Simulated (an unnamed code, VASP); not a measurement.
# RbSbS3: VASP beside the unnamed code, part 3 of 3

Wanted: the spread between two codes on one cell, functional and k mesh. The cell is generated by rule, not measured, and may not be a known phase. The cell is taken from a series of runs on this material, whose earlier steps may have relaxed, scaled, displaced or heated it; both programs get it as it stands.

VASP 6.6.1 and the unnamed code.

So far: Starting point; VASP: relaxation of cell and atoms, PBEsol, pair 1; the unnamed code: relaxation of cell and atoms, PBEsol, pair 1; Differences; VASP: relaxation of cell and atoms, PBEsol, pair 2; the unnamed code: relaxation of cell and atoms, PBEsol, pair 2.

### 8. VASP: relaxation of cell and atoms, PBEsol, pair 3

Level of this step: PBEsol; plane waves and PAW (Rb_sv, Sb, S); invented cell (VASP).

The relaxed volume is the usual yardstick between codes: in a stiff, nearly cubic crystal its relative difference is about their pressure difference at one cell divided by the bulk modulus. This pair takes another cell of the material, with 10 atoms against 5 for the pair before.

INCAR

```
SYSTEM = RbSbS3
PREC = Accurate
ENCUT = 500
EDIFF = 1E-07
NELM = 120
ISMEAR = 1
SIGMA = 0.2
LREAL = .FALSE.
ALGO = Normal
GGA = PS
NBANDS = 42
LORBIT = 11
LWAVE = .FALSE.
LCHARG = .FALSE.
ISIF = 3
IBRION = 2
NSW = 80
EDIFFG = -0.005
LASPH = .TRUE.
GGA_COMPAT = .FALSE.
NELMIN = 4
KPAR = 2
```

POSCAR

```
RbSbS3
1.0
    4.5688260000      0.0000000000      0.0000000000
    0.0000000000      9.7097160000      0.0000000000
    0.0000000000      0.0000000000      6.3299830000
Rb Sb S
2 2 6
Direct
    0.0000000000      0.0000000000      0.9854727888
    0.0000000000      0.5000000000      0.0626745759
    0.5000000000      0.7400638700      0.5888671423
    0.5000000000      0.2599361300      0.5888671423
    0.5000000000      0.5000000000      0.4449459027
    0.5000000000      0.0000000000      0.4568359820
    0.0000000000      0.8223316212      0.4653437458
    0.0000000000      0.1776683788      0.4653437458
    0.5000000000      0.7410151337      0.9531409484
    0.5000000000      0.2589848663      0.9531409484
```

KPOINTS

```
Automatic mesh
0
Gamma
8 4 6
0 0 0
```

PAW data sets: Rb_sv, Sb and S (PBE family, release 64).

Run with:

```bash
> mpirun -np 2 vasp_std
```

Numbers of over 12 decimals in the logs are rounded to 6 here.

Output:

```text
[banner, memory and clock lines left out]
running    2 mpi-ranks, on    1 nodes
[...]
[... a notice as in an earlier step ...]

 LDA part: xc-table for (Slater+PW92), standard interpolation
 POSCAR, INCAR and KPOINTS ok, starting setup
[...]
entering main loop
       N       E                     dE             d eps       ncg     rms          rms(c)
DAV:   1     0.397273522758E+03    0.39727E+03   -0.25532E+04  5040   0.126E+03
DAV:   2    -0.417938987615E+01   -0.40145E+03   -0.38632E+03  6550   0.229E+02
DAV:   3    -0.428619277496E+02   -0.38683E+02   -0.38098E+02  6544   0.774E+01
DAV:   4    -0.438549408375E+02   -0.99301E+00   -0.98769E+00  7168   0.131E+01
[...]
DAV:  16    -0.417657306672E+02   -0.56869E-06   -0.68847E-07  6040   0.337E-03    0.187E-03
DAV:  17    -0.417657308082E+02   -0.14093E-06   -0.11929E-07  4148   0.142E-03    0.687E-04
DAV:  18    -0.417657308769E+02   -0.68753E-07   -0.60876E-08  3868   0.996E-04
   1 F= -.41765731E+02 E0= -.41770086E+02  d E =-.417657E+02
[... from here on, the cycles between the ionic steps are left out ...]
   2 F= -.41765653E+02 E0= -.41770013E+02  d E =0.778254E-04
   3 F= -.41765947E+02 E0= -.41770304E+02  d E =-.215681E-03
   4 F= -.41765947E+02 E0= -.41770304E+02  d E =-.215632E-03
   5 F= -.41765961E+02 E0= -.41770310E+02  d E =-.144409E-04
 trial-energy change:   -0.000014  1 .order   -0.000015   -0.000020   -0.000010
 step:   1.7702(harm=  1.7702)  dis= 0.00087  next Energy=   -41.765966 (dE=-0.198E-04)
 reached required accuracy - stopping structural energy minimisation
```

OUTCAR, selected parts (step 8):

```text
  Total        0.0191459     -0.0112107     -0.0205641      0.0000000      0.0000000      0.0000000
  in kB        0.1091295     -0.0638998     -0.1172128      0.0000000      0.0000000      0.0000000
  external PRESSURE =      -0.0239944 kB  Pullay stress =       0.0000000 kB

 POSITION                                       TOTAL-FORCE (eV/Angst)
 -----------------------------------------------------------------------------------
      0.00000      0.00000      6.24092         0.000000      0.000000     -0.001456
      0.00000      4.85581      0.39678         0.000000      0.000000     -0.002371
      2.28513      7.18801      3.72800         0.000000      0.004770     -0.000763
      2.28513      2.52362      3.72800         0.000000     -0.004770     -0.000763
      2.28513      4.85581      2.81770         0.000000      0.000000     -0.000811
      2.28513      0.00000      2.89343         0.000000      0.000000      0.003245
      0.00000      7.98596      2.94717         0.000000     -0.002253      0.001268
      0.00000      1.72567      2.94717        -0.000000      0.002253      0.001268
      2.28513      7.19650      6.03753        -0.000000      0.001250      0.000192
      2.28513      2.51513      6.03753        -0.000000     -0.001250      0.000192
 -----------------------------------------------------------------------------------
    total drift:                                0.000000     -0.000000      0.000085

  FREE ENERGIE OF THE ION-ELECTRON SYSTEM (eV)
  ---------------------------------------------------
  free  energy   TOTEN  =       -41.7659609500 eV

  energy  without entropy=      -41.7790085981  energy(sigma->0) =      -41.77031017

[... 1 part as in an earlier step ...]

[... 3 further parts left out ...]
[key lines of the parts left out:]
E-fermi :   2.6838
```

### 9. The unnamed code: relaxation of cell and atoms, PBEsol, pair 3

The same cell, functional, mesh and smearing now go to the unnamed code, which takes its cutoff from its data sets.

The cell is taken from a series of runs on this material, whose earlier steps may have relaxed, scaled, displaced or heated it; both programs get it as it stands.

input.yaml

```yaml
crystal:
  lattice:
    - [4.5688264193, 0.0, 0.0]
    - [0.0, 9.7097157593, 0.0]
    - [0.0, 0.0, 6.3299829063]
  atoms:
    - { symbol: Rb, position: [0.0, 0.0, 0.985472755] }
    - { symbol: Rb, position: [0.0, 0.5, 0.0626745861] }
    - { symbol: Sb, position: [0.5, 0.7400638627, 0.5888671136] }
    - { symbol: Sb, position: [0.5, 0.2599361373, 0.5888671136] }
    - { symbol: S, position: [0.5, 0.5, 0.4449458706] }
    - { symbol: S, position: [0.5, 0.0, 0.4568359218] }
    - { symbol: S, position: [0.0, 0.8223316243, 0.4653437228] }
    - { symbol: S, position: [0.0, 0.1776683757, 0.4653437228] }
    - { symbol: S, position: [0.5, 0.7410151514, 0.9531410384] }
    - { symbol: S, position: [0.5, 0.2589848486, 0.9531410384] }
kpoints:
  mp_grid: { grid: [8, 4, 6] }
hamiltonian:
  xc: pbesol
  pseudopotentials: { kind: paw, paw: { folder: soft_1 }, xc_functional: pbe }
scf:
  occupations: { method: methfessel_paxton, width: 0.2 }
output:
  forces: true
  stress: true
  eigenvalues: true
relax:
  adjacent_minimum: "off"
  f_tol: 0.001
  max_steps: 60
  cell: { stress_tol: 0.01 }
```

Run with:

```bash
> dft run input.yaml --threads 8 --pin off --max-ram 16384MiB --backend cpu --events-out ev --progress --plain --runs-dir out
```

Output:

```text
[...]
Crystal: 10 atoms, lattice volume = 280.811 Å³
Basis set: ecut = 420 eV, 5483 PW (Γ), exchange–correlation on 64×144×90 points (8 copies of the dense FFT grid, shifted against one another)
Bands: 52, of which v1, the nominal top of the filled ones, is band 42 counted from 1 (41 counted from 0)
Symmetry: 4 space group operations
[...]
- { symbol: Sb, position: [0.5, 0.7400638627, 0.5888671136] }
    - { symbol: Sb, position: [0.5, 0.2599361373, 0.5888671136] }
    - { symbol: S, position: [0.5, 0.5, 0.4449458706] }
    - { symbol: S, position: [0.5, 0.0, 0.4568359218] }
    - { symbol: S, position: [0.0, 0.8223316243, 0.4653437228] }
    - { symbol: S, position: [0.0, 0.1776683757, 0.4653437228] }
    - { symbol: S, position: [0.5, 0.7410151514, 0.9531410384] }
    - { symbol: S, position: [0.5, 0.2589848486, 0.9531410384] }
[key lines of the parts left out:]
SCF converged after 9 iterations
Free energy (F): -24564.042506 eV
Fermi energy:    5.120995 eV
P = ⅓ Tr σ = 0.0021 GPa (0.021 kbar)
```

The job ended after 24 s (8 threads of Arm Neoverse V2, shared host; peak memory 1.2 GiB).

### 10. Comparison

What differs besides the data sets and the points named for the pairs above, as far as they apply: the data sets hold 84 valence electrons in the unnamed code (on its PAW soft_1 files) and 64 in VASP. Total energies have different zeros and are not compared.

Compared:

| quantity | unnamed code | VASP | difference |
| --- | --- | --- | --- |
| volume (Å³) | 280.81 | 281.09 | -0.10 % |
| edge a after relaxation, in the typed setting (Å) | 4.569 | 4.570 | -0.03 % |
| edge b after relaxation, in the typed setting (Å) | 9.710 | 9.712 | -0.02 % |
| edge c after relaxation, in the typed setting (Å) | 6.330 | 6.333 | -0.05 % |

### 11. Results

| Property | Result |
| --- | --- |
| difference in volume (relaxation of cell and atoms, PBEsol, pair 1) | -0.054 % |
| difference in volume (relaxation of cell and atoms, PBEsol, pair 2) | -0.14 % |
| difference in volume (relaxation of cell and atoms, PBEsol, pair 3) | -0.099 % |

The difference in volume is -0.14 % (relaxation of cell and atoms, PBEsol, pair 2), within the 1.2 % picked in this series as the mark of a large difference, as far as the stopping tolerances let one tell. The data sets hold unlike numbers of valence electrons (84 in the unnamed code and 64 in VASP and 42 in the unnamed code and 32 in VASP), so part of the differences may come from the potentials. 5 further pairs of this series are not shown here. Such differences can come from data sets, numerical settings and the points named under the comparisons, not from the functional's error against experiment.

[Lines on the potential files, build, host, timing and source positions are cut from VASP's logs without a mark.]

[Logs are printed without paths, hosts, clocks, repeated set-up lines and the standing remarks that a program may print on its own settings, such as how far it seeks lower states.]

[Hosts, paths, dates, database ids (printed as entryN), source tags and the programs' standing remarks are cut or masked in the printed files.]

[VASP runs that did not converge can be left out without a line of their own.]
